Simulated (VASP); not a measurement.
Given:

```yaml
crystal:
  lattice:
    - [1.63422, -2.83055, 0.00000]
    - [1.63422, 2.83055, 0.00000]
    - [0.00000, 0.00000, 12.94098]
  atoms:
    - { symbol: Mo, position: [0.33333, 0.66667, 0.25000] }
    - { symbol: Mo, position: [0.66667, 0.33333, 0.75000] }
    - { symbol: Se, position: [0.33333, 0.66667, 0.87883] }
    - { symbol: Se, position: [0.66667, 0.33333, 0.37883] }
    - { symbol: Se, position: [0.66667, 0.33333, 0.12117] }
    - { symbol: Se, position: [0.33333, 0.66667, 0.62117] }
```

Computed with PBEsol GGA, VASP's PBE PAW potentials (set 64) (plane waves; VASP). Run with 480 eV cut-off, 12×12×4 Γ-centred mesh, Gaussian smearing of 0.050 eV, potentials Mo_sv Se.

Without a dispersion term in the relaxation, distances and binding between the weakly bound layers, chains or molecules are unreliable, and so is what depends on them.

Each row applies one change to this cell, which was relaxed at other settings and keeps the small stress of the first row; at a fixed cut-off the stress holds a Pulay part, so it need not integrate to ΔE exactly. Stress is in GPa, positive when the cell is compressed; gaps are those on the k-mesh, and 0.00 means metallic.

```
change                                                          ΔE (meV/atom)    σxx    σyy   σzz  largest shear component, with its sign (GPa)  gap (eV)
--------------------------------------------------------------  -------------  -----  -----  ----  --------------------------------------------  --------
none                                                                      0.0   0.28   0.28  0.37                                          0.00      0.84
biaxial strain of +0.5 % in the xy plane with the ions relaxed            0.2  -0.79  -0.79  0.39                                          0.00      0.83
biaxial strain of -0.5 % in the xy plane with the ions relaxed            1.2   1.49   1.49  0.59                                          0.00      0.84
biaxial strain of +1.0 % in the xy plane with the ions relaxed            1.9  -1.86  -1.86  0.30                                          0.00      0.83
biaxial strain of -1.0 % in the xy plane with the ions relaxed            3.8   2.71   2.71  0.72                                          0.00      0.85
biaxial strain of +1.5 % in the xy plane with the ions relaxed            4.8  -2.89  -2.89  0.22                                          0.00      0.82
biaxial strain of -1.5 % in the xy plane with the ions relaxed            7.9   3.97   3.97  0.84                                          0.00      0.86
biaxial strain of +2.0 % in the xy plane with the ions relaxed            9.1  -3.88  -3.88  0.14                                          0.00      0.82
biaxial strain of -2.0 % in the xy plane with the ions relaxed           13.6   5.29   5.29  0.98                                          0.00      0.87
biaxial strain of +2.5 % in the xy plane with the ions relaxed           14.6  -4.83  -4.83  0.06                                          0.00      0.79
biaxial strain of -2.5 % in the xy plane with the ions relaxed           21.0   6.67   6.67  1.12                                          0.00      0.88
biaxial strain of +3.0 % in the xy plane with the ions relaxed           21.3  -5.74  -5.74  0.00                                          0.00      0.71
biaxial strain of -3.0 % in the xy plane with the ions relaxed           29.9   8.11   8.11  1.27                                          0.00      0.89
```

Failed runs are left out, and for metals the shear rows, which the mesh's noise covers.

The compound is MoSe2 in the 2H layered structure.
